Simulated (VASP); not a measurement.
# Ca in VASP: single point with PBE

Aim: the single point of Ca with PBE.

Program: VASP 6.6.1. These are calculated values, not measurements. Logs are shortened: lines on timing, memory, paths and dates and some standing lists are left out, and cuts for length are marked.

## Step 1: The cell of the first run

The cell holds a slab with vacuum, 20 atoms: a = 11.160 Å, b = 7.891 Å, c = 28.401 Å, α = 90.00°, β = 90.00°, γ = 90.00°.

## Step 2: Single point, PBE

Contents of INCAR:

```
SYSTEM = Ca
  ALGO = Normal
  DIPOL = 0.5 0.5 0.453
  EDIFF = 1E-6
  ENCUT = 520
  GGA = PE
  IDIPOL = 3
  ISIF = 2
  ISMEAR = -1
  KPAR = 4
  LASPH = .TRUE.
  LCHARG = .FALSE.
  LDIPOL = .TRUE.
  LREAL = Auto
  LWAVE = .FALSE.
  NBANDS = 116
  NELM = 100
  PREC = Accurate
  SIGMA = 0.1
```

Contents of KPOINTS:

```
k-points
0
G
  3 4 1
  0 0 0
```

Contents of POSCAR:

```
Ca
1.0
   11.1600000000      0.0000000000      0.0000000000
    0.0000000000      7.8913116780      0.0000000000
    0.0000000000      0.0000000000     28.4007016679
Ca
20
Direct
    0.0000000000      0.0000000000      0.3168935791
    0.2500000000      0.2500000000      0.3863576346
    0.0000000000      0.0019099147      0.4534614665
    0.2539930248      0.2500000000      0.5205544015
    0.0000000000      0.0180051451      0.5890234996
    0.0000000000      0.5000000000      0.3168935791
    0.2500000000      0.7500000000      0.3863576346
    0.0000000000      0.4980900853      0.4534614665
    0.2482926411      0.7500000000      0.5214203144
    0.0000000000      0.4819948549      0.5890234996
    0.5000000000      0.0000000000      0.3168935791
    0.7500000000      0.2500000000      0.3863576346
    0.5000000000     -0.0012142575      0.4526523196
    0.7460069752      0.2500000000      0.5205544015
    0.5000000000     -0.0004954550      0.5874056235
    0.5000000000      0.5000000000      0.3168935791
    0.7500000000      0.7500000000      0.3863576346
    0.5000000000      0.5012142575      0.4526523196
    0.7517073589      0.7500000000      0.5214203144
    0.5000000000      0.5004954550      0.5874056235
```

Potentials or basis: VASP PAW PBE potentials, release 64 (Ca_sv).

Launch:

```bash
$ cat potpaw_PBE.64/Ca_sv/POTCAR > POTCAR
$ mpirun -np 4 vasp_std > vasp.out
```

OUTCAR:

```text
SYSTEM = Ca
   EDIFF = 1E-6
   ENCUT = 520
   GGA = PE
   ISIF = 2
   ISMEAR = -1
   LASPH = .TRUE.
   LREAL = Auto
   NELM = 100
   PREC = Accurate

 ion  position               nearest neighbor table
   1  0.000  0.000  0.317-
   2  0.250  0.250  0.386-
   3  0.000  0.002  0.453-
   4  0.254  0.250  0.521-
   5  0.000  0.018  0.589-
   6  0.000  0.500  0.317-
[... 12 lines left out ...]
  19  0.752  0.750  0.521-
  20  0.500  0.500  0.587-

  LATTYP: Found a simple orthorhombic cell.
 ALAT       =     7.8913116780
 B/A-ratio  =     1.4142135624
 C/A-ratio  =     3.5989836451

  Lattice vectors:

 A1 = (   0.0000000000,  -7.8913116780,   0.0000000000)
 A2 = (  11.1600000000,   0.0000000000,   0.0000000000)
 A3 = (   0.0000000000,   0.0000000000,  28.4007016679)

Analysis of symmetry for initial positions (statically):
=====================================================================
 Subroutine PRICEL returns:
 Original cell was already a primitive cell.

 Routine SETGRP: Setting up the symmetry group for a
 simple orthorhombic supercell.

 Subroutine GETGRP returns: Found  4 space group operations
 (whereof  2 operations were pure point group operations)
 out of a pool of  8 trial point group operations.

The static configuration has the point symmetry C_1h.
 The point group associated with its full space group is C_2v.

Analysis of symmetry for dynamics (positions and initial velocities):
=====================================================================
 Subroutine PRICEL returns:
 Original cell was already a primitive cell.

 Routine SETGRP: Setting up the symmetry group for a
 simple orthorhombic supercell.

 Subroutine GETGRP returns: Found  4 space group operations
 (whereof  2 operations were pure point group operations)
 out of a pool of  8 trial point group operations.

The dynamic configuration has the point symmetry C_1h.
 The point group associated with its full space group is C_2v.

 Subroutine INISYM returns: Found  4 space group operations
 (whereof  2 operations are pure point group operations),
 and found     1 'primitive' translations

----------------------------------------------------------------------------------------

                                     Primitive cell

  volume of cell :    2501.1657

  direct lattice vectors                    reciprocal lattice vectors
    11.160000000  0.000000000  0.000000000     0.089605735  0.000000000  0.000000000
     0.000000000  7.891311678  0.000000000     0.000000000  0.126721645  0.000000000
     0.000000000  0.000000000 28.400701668     0.000000000  0.000000000  0.035210398

  length of vectors
    11.160000000  7.891311678 28.400701668     0.089605735  0.126721645  0.035210398

  position of ions in fractional coordinates (direct lattice)
     0.000000000  0.000000000  0.316893579
     0.250000000  0.250000000  0.386357635
     0.000000000  0.001909915  0.453461467
     0.253993025  0.250000000  0.520554402
     0.000000000  0.018005145  0.589023500
     0.000000000  0.500000000  0.316893579
[... 12 lines left out ...]
     0.751707359  0.750000000  0.521420314
     0.500000000  0.500495455  0.587405623

  ion indices of the primitive-cell ions
   primitive index   ion index
                 1           1
                 2           2
                 3           3
                 4           4
                 5           5
                 6           6
[... 12 lines left out ...]
                19          19
                20          20

----------------------------------------------------------------------------------------

 KPOINTS: k-points

Automatic generation of k-mesh.
 Grid dimensions read from file:
 generate k-points for:    3    4    1

 Generating k-lattice:

  Cartesian coordinates                     Fractional coordinates (reciprocal lattice)
     0.029868578  0.000000000  0.000000000     0.333333333  0.000000000  0.000000000
     0.000000000  0.031680411  0.000000000     0.000000000  0.250000000  0.000000000
     0.000000000  0.000000000  0.035210398     0.000000000  0.000000000  1.000000000

  Length of vectors
     0.029868578  0.031680411  0.035210398

  Shift w.r.t. Gamma in fractional coordinates (k-lattice)
     0.000000000  0.000000000  0.000000000

 Subroutine IBZKPT returns following result:
 ===========================================

 Found      6 irreducible k-points:

 Following reciprocal coordinates:
            Coordinates               Weight
  0.000000  0.000000  0.000000      1.000000
  0.333333  0.000000  0.000000      2.000000
  0.000000  0.250000  0.000000      2.000000
  0.333333  0.250000  0.000000      4.000000
  0.000000  0.500000  0.000000      1.000000
  0.333333  0.500000  0.000000      2.000000
   k-points           NKPTS =      6   k-points in BZ     NKDIM =      6   number of bands    NBANDS=    116
   number of dos      NEDOS =    301   number of ions     NIONS =     20
   total plane-waves  NPLWV = ******
   dimension x,y,z NGX =    84 NGY =   60 NGZ =  216
   dimension x,y,z NGXF=   168 NGYF=  120 NGZF=  432
   ions per type =              20
   NGX,Y,Z   is equivalent  to a cutoff of  12.51, 12.64, 12.64 a.u.
   NGXF,Y,Z  is equivalent  to a cutoff of  25.03, 25.28, 25.29 a.u.
 SYSTEM =  Ca
   PREC   = accura    normal or accurate (medium, high low for compatibility)
   ISTART =      0    job   : 0-new  1-cont  2-samecut
   ICHARG =      2    charge: 1-file 2-atom 10-const
   ISPIN  =      1    spin polarized calculation?
   LNONCOLLINEAR =      F non collinear calculations
   LSORBIT =      F    spin-orbit coupling
   LASPH  =      T    aspherical Exc in radial PAW
   ENCUT  =  520.0 eV  38.22 Ry    6.18 a.u.  20.75 14.67 52.81*2*pi/ulx,y,z
   NELM   =    100;   NELMIN=  2; NELMDL= -5     # of ELM steps
   EDIFF  = 0.1E-05   stopping-criterion for ELM
   LREAL  =      T    real-space projection
   EDIFFG = 0.1E-04   stopping-criterion for IOM
   NSW    =      0    number of steps for IOM
   IBRION =     -1    ionic relax: 0-MD 1-quasi-New 2-CG
   NFREE  =      0    steps in history (QN), initial steepest desc. (CG)
   ISIF   =      2    stress and relaxation
   ISYM   =      2    0-nonsym 1-usesym 2-fastsym
   POTIM  = 0.5000    time-step for ionic-motion
   TEBEG  =    0.0;   TEEND  =   0.0 temperature during run
   PSTRESS=    0.0 pullay stress
   NELECT =     200.0000    total number of electrons
   NUPDOWN=      -1.0000    fix difference up-down
   EMIN   =  10.00;   EMAX   =-10.00  energy-range for DOS
   EFERMI =   0.00;   METHOD = LEGACY
   ISMEAR =    -1;   SIGMA  =   0.10  broadening in eV -4-tet -1-fermi 0-gaus
   EFERMI_NEDOS =   21; number of points for ismear=-14 and -15
   IALGO  =     38    algorithm
   IMIX   =      4    mixing-type and parameters
     AMIX     =   0.40;   BMIX     =  1.00
     AMIX_MAG =   1.60;   BMIX_MAG =  1.00
  volume/ion in A,a.u.               =     125.06       843.93
  Fermi-wavevector in a.u.,A,eV,Ry     =   0.705295  1.332814  6.768092  0.497441
  Thomas-Fermi vector in A             =   1.790768
   LORBIT       =      0    0 simple, 1 ext, 2 COOP (PROOUT), +10 PAW based schemes
   GGA     = PE    functional components
   LHFCALC =     F    Hartree Fock is set to
   AEXX    =    0.0000 exact exchange contribution
   IVDW    =     0    specifies the selected vdW correction
   LEPSILON=     F    determine dielectric tensor
   LRPA    =     F    only Hartree local field effects (RPA)
 non-spin polarized calculation
  energy-cutoff  :      520.00
  volume of cell :     2501.17
 maximum number of plane-waves:     67393
 NGX is ok and might be reduce to    84
   NGX = 41   NGY = 29   NGZ =105

 dipolmoment           0.000000      0.000000     -0.001840 electrons x Angstroem

 number of electron     199.9999962 magnetization

 dipolmoment           0.000000      0.000000      0.002189 electrons x Angstroem

 Free energy of the ion-electron system (eV)
  ---------------------------------------------------
  ext. energy  EPLUGINS =         0.00000000
  ---------------------------------------------------
  free energy    TOTEN  =       -33.12545073 eV

  energy without entropy =      -32.21176803  energy(sigma->0) =      -32.66860938

 E-fermi :  -1.1117     XC(G=0):  -3.3199

 val. band max:       -1.1153381275   @ k =   0.3333   0.2500   0.0000
 cond. band min:      -1.1097806348   @ k =   0.3333   0.5000   0.0000
 fundamental gap:      0.0055574927
 Fermi energy:        -1.1117239026

 k-point     1 :       0.0000    0.0000    0.0000
  band No.  band energies     occupation
      1     -43.9262      2.00000
      2     -43.9224      2.00000
      3     -43.9219      2.00000
      4     -43.9181      2.00000
      5     -43.8975      2.00000
      6     -43.8916      2.00000
[... 104 lines left out ...]
    111      -0.5456      0.00693
    112      -0.5062      0.00468

 k-point     2 :       0.3333    0.0000    0.0000
  band No.  band energies     occupation
      1     -43.9262      2.00000
      2     -43.9224      2.00000
      3     -43.9219      2.00000
      4     -43.9181      2.00000
      5     -43.8975      2.00000
      6     -43.8916      2.00000
[... 104 lines left out ...]
    111      -0.5939      0.01122
    112      -0.5747      0.00926

 k-point     3 :       0.0000    0.2500    0.0000
  band No.  band energies     occupation
      1     -43.9257      2.00000
      2     -43.9230      2.00000
      3     -43.9213      2.00000
      4     -43.9186      2.00000
      5     -43.8971      2.00000
      6     -43.8919      2.00000
[... 104 lines left out ...]
    111      -0.5415      0.00665
    112      -0.5269      0.00575

 k-point     4 :       0.3333    0.2500    0.0000
  band No.  band energies     occupation
      1     -43.9257      2.00000
      2     -43.9230      2.00000
      3     -43.9213      2.00000
      4     -43.9186      2.00000
      5     -43.8971      2.00000
      6     -43.8919      2.00000
[... 104 lines left out ...]
    111      -0.5175      0.00524
    112      -0.4568      0.00286

 k-point     5 :       0.0000    0.5000    0.0000
  band No.  band energies     occupation
      1     -43.9243      2.00000
      2     -43.9243      2.00000
      3     -43.9200      2.00000
      4     -43.9200      2.00000
      5     -43.8967      2.00000
      6     -43.8923      2.00000
[... 104 lines left out ...]
    111      -0.4843      0.00376
    112      -0.4676      0.00318

 k-point     6 :       0.3333    0.5000    0.0000
  band No.  band energies     occupation
      1     -43.9243      2.00000
      2     -43.9243      2.00000
      3     -43.9200      2.00000
      4     -43.9200      2.00000
      5     -43.8967      2.00000
      6     -43.8923      2.00000
[... 104 lines left out ...]
    111      -0.4507      0.00269
    112      -0.4211      0.00200
 [bands above 112 left out]

------------------------ aborting loop because EDIFF is reached ----------------------------------------

 vacuum level on the upper side and lower side of the slab       (xc-potential included)        -0.130        -0.133

  FORCE on cell =-STRESS in cart. coord.  units (eV):
  Direction    XX          YY          ZZ          XY          YZ          ZX
  --------------------------------------------------------------------------------------
  -------------------------------------------------------------------------------------
  Total       -7.4963365     -1.4448803     -0.8588911      0.0000000      0.0000000      0.0000000
  in kB       -4.8019452     -0.9255502     -0.5501818      0.0000000      0.0000000      0.0000000
  external PRESSURE =      -2.0925591 kB  Pullay stress =       0.0000000 kB

 VOLUME and BASIS-vectors are now :
 -----------------------------------------------------------------------------
  energy-cutoff  :      520.00
  volume of cell :     2501.17
      direct lattice vectors                 reciprocal lattice vectors
    11.160000000  0.000000000  0.000000000     0.089605735  0.000000000  0.000000000
     0.000000000  7.891311678  0.000000000     0.000000000  0.126721645  0.000000000
     0.000000000  0.000000000 28.400701668     0.000000000  0.000000000  0.035210398

 POSITION                                       TOTAL-FORCE (eV/Angst)
 -----------------------------------------------------------------------------------
      0.00000      0.00000      9.00000         0.000000      0.005299      0.081887
      2.79000      1.97283     10.97283        -0.001622      0.000000     -0.098752
      0.00000      0.01507     12.87862         0.000000     -0.009972      0.003891
      2.83456      1.97283     14.78411        -0.038859      0.000000      0.023097
      0.00000      0.14208     16.72868         0.000000     -0.331704     -0.054264
      0.00000      3.94566      9.00000         0.000000     -0.005299      0.081887
[... 12 lines left out ...]
      8.38905      5.91848     14.80870         0.022222      0.000000      0.035088
      5.58000      3.94957     16.68273         0.000000     -0.001177      0.005059
 -----------------------------------------------------------------------------------
    total drift:                                0.000000     -0.000000     -0.006153

  FREE ENERGIE OF THE ION-ELECTRON SYSTEM (eV)
  ---------------------------------------------------
  free  energy   TOTEN  =       -33.1254507324 eV

  energy  without entropy=      -32.2117680297  energy(sigma->0) =      -32.66860938

 vacuum level on the upper side and lower side of the slab         1.584         1.580
```

Wall time 20 min (4 MPI ranks of Intel Xeon 6975P-C (Granite Rapids), shared host); peak memory 2.4 GiB.

Results:

```yaml
Free_energy: -33.1255 eV
Largest_force: 0.336 eV/Å
Band_gap_on_the_k_mesh: zero (band 100 reaches -1.03 eV, above the bottom of band 101 at -1.19 eV)
```

Forces on the atoms (eV/Å):
```
Ca   0.000  0.005  0.082
Ca  -0.002  0.000 -0.099
Ca   0.000 -0.010  0.004
Ca  -0.039  0.000  0.023
Ca   0.000 -0.332 -0.054
Ca   0.000 -0.005  0.082
Ca  -0.016  0.000 -0.076
Ca   0.000  0.010  0.004
Ca  -0.022  0.000  0.035
Ca   0.000  0.332 -0.054
Ca   0.000 -0.002  0.072
Ca   0.002  0.000 -0.099
Ca   0.000  0.000  0.008
Ca   0.039  0.000  0.023
Ca   0.000  0.001  0.005
Ca   0.000  0.002  0.072
Ca   0.016  0.000 -0.076
Ca   0.000  0.000  0.008
Ca   0.022  0.000  0.035
Ca   0.000 -0.001  0.005
```
